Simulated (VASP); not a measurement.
Level of theory: r2SCAN meta-GGA, VASP's PBE PAW potentials (set 64) (plane waves; VASP).

VASP ran on this input.

### POSCAR
```
KMnF3
8.365360
  0.5000000000   0.0000000000   0.0000000000
  0.0000000000   0.5000000000   0.0000000000
  0.0000000000   0.0000000000   0.5000000000
K Mn F
1 1 3
Cart
  0.2500000000   0.2500000000   0.2500000000
  0.0000000000   0.0000000000   0.0000000000
  0.2500000000   0.0000000000   0.0000000000
  0.0000000000   0.2500000000   0.0000000000
  0.0000000000   0.0000000000   0.2500000000
```

### INCAR
```
# general
SYSTEM   =  KMnF3
PREC     =  Accurate
ENCUT    =  520
LREAL    =  .FALSE.
LASPH    =  .TRUE.

# electronic loop
EDIFF    =  1E-6
NELM     =  100
ALGO     =  Normal
LMAXMIX  =  4
LMIXTAU  =  .TRUE.

# smearing
ISMEAR   =  0
SIGMA    =  0.05

# functional
METAGGA  =  R2SCAN

# spin
ISPIN    =  2

# ions
ISIF     =  2

# output
LWAVE    =  .FALSE.
LCHARG   =  .FALSE.
LORBIT   =  11
```

### KPOINTS
```
Automatic
0
G
6 6 6
```

POTCAR, in this order: K_sv Mn_pv F (PBE.64 set). Program: vasp_std. The INCAR's line for the spin-polarised start is left out here.

The resulting files:

OSZICAR:
```
       N       E                     dE             d eps       ncg     rms          rms(c)
DAV:   1     0.466086572290E+03    0.46609E+03   -0.24217E+04  2184   0.169E+03
DAV:   2    -0.200485903810E+02   -0.48614E+03   -0.47034E+03  2555   0.494E+02
DAV:   3    -0.571198318411E+02   -0.37071E+02   -0.36871E+02  2386   0.144E+02
DAV:   4    -0.590307438693E+02   -0.19109E+01   -0.18784E+01  3740   0.234E+01
DAV:   5    -0.590573297087E+02   -0.26586E-01   -0.26558E-01  2838   0.239E+00    0.152E+01
DAV:   6    -0.476561155780E+02    0.11401E+02   -0.14233E+01  2737   0.345E+01    0.153E+01
DAV:   7    -0.442725424652E+02    0.33836E+01   -0.18035E+00  2630   0.123E+01    0.104E+01
DAV:   8    -0.452356171069E+02   -0.96307E+00   -0.92969E-01  2196   0.904E+00    0.532E+00
DAV:   9    -0.446883273060E+02    0.54729E+00   -0.39665E-01  2202   0.626E+00    0.109E+00
DAV:  10    -0.450836072828E+02   -0.39528E+00   -0.21173E-01  2221   0.433E+00    0.401E-01
DAV:  11    -0.450992789609E+02   -0.15672E-01   -0.18213E-02  2581   0.113E+00    0.199E-01
DAV:  12    -0.450999987398E+02   -0.71978E-03   -0.43149E-03  2311   0.572E-01    0.122E-01
DAV:  13    -0.451010468409E+02   -0.10481E-02   -0.12078E-03  2271   0.364E-01    0.361E-02
DAV:  14    -0.451012815045E+02   -0.23466E-03   -0.24514E-04  2346   0.148E-01    0.301E-02
DAV:  15    -0.451012258104E+02    0.55694E-04   -0.38027E-05  3357   0.520E-02    0.582E-03
DAV:  16    -0.451013551550E+02   -0.12934E-03   -0.60518E-05  2190   0.721E-02    0.412E-03
DAV:  17    -0.451013560643E+02   -0.90931E-06   -0.18386E-06  1698   0.121E-02
   1 F= -.45101356E+02 E0= -.45101356E+02  d E =-.197705E-19  mag=     5.0000
```

**OUTCAR**
```
------------------------ aborting loop because EDIFF is reached ----------------------------------------
  FORCE on cell =-STRESS in cart. coord.  units (eV):
  Direction    XX          YY          ZZ          XY          YZ          ZX
  --------------------------------------------------------------------------------------
  Total        0.0939291      0.0939291      0.0939291      0.0000000      0.0000000      0.0000000
  in kB        2.0565850      2.0565850      2.0565850      0.0000000      0.0000000      0.0000000
  external PRESSURE =       2.0565850 kB  Pullay stress =       0.0000000 kB
  volume of cell :       73.18
      direct lattice vectors                 reciprocal lattice vectors
     4.182680000  0.000000000  0.000000000     0.239081163  0.000000000  0.000000000
     0.000000000  4.182680000  0.000000000     0.000000000  0.239081163  0.000000000
     0.000000000  0.000000000  4.182680000     0.000000000  0.000000000  0.239081163
 POSITION                                       TOTAL-FORCE (eV/Angst)
 -----------------------------------------------------------------------------------
      2.09134      2.09134      2.09134         0.000000      0.000000      0.000000
      0.00000      0.00000      0.00000         0.000000      0.000000      0.000000
      2.09134      0.00000      0.00000         0.000000      0.000000      0.000000
      0.00000      2.09134      0.00000         0.000000      0.000000      0.000000
      0.00000      0.00000      2.09134         0.000000      0.000000      0.000000
 -----------------------------------------------------------------------------------
    total drift:                                0.000000      0.000000     -0.000000
  FREE ENERGIE OF THE ION-ELECTRON SYSTEM (eV)
  ---------------------------------------------------
  free  energy   TOTEN  =       -45.1013560643 eV

  energy  without entropy=      -45.1013560643  energy(sigma->0) =      -45.10135606

 total charge

# of ion       s       p       d       tot
------------------------------------------
    1        1.954   5.676   0.017   7.646
    2        0.176   6.155   4.967  11.299
    3        1.736   4.395   0.000   6.131
    4        1.736   4.395   0.000   6.131
    5        1.736   4.395   0.000   6.131
--------------------------------------------------
tot          7.339  25.016   4.984  37.338

 magnetization (x)

# of ion       s       p       d       tot
------------------------------------------
    1       -0.000  -0.000   0.000  -0.001
    2        0.022   0.022   4.577   4.621
    3        0.007   0.055   0.000   0.062
    4        0.007   0.055   0.000   0.062
    5        0.007   0.055   0.000   0.062
--------------------------------------------------
tot          0.042   0.187   4.577   4.806
```
(Selected blocks of OUTCAR.)

The run has a spin-polarised start. Other spin orders were not tried in this run.

The structure comes from a computed database's KMnF3 entry (Pm-3m); how it stands against other phases isn't given here. The cell was not relaxed at this level.
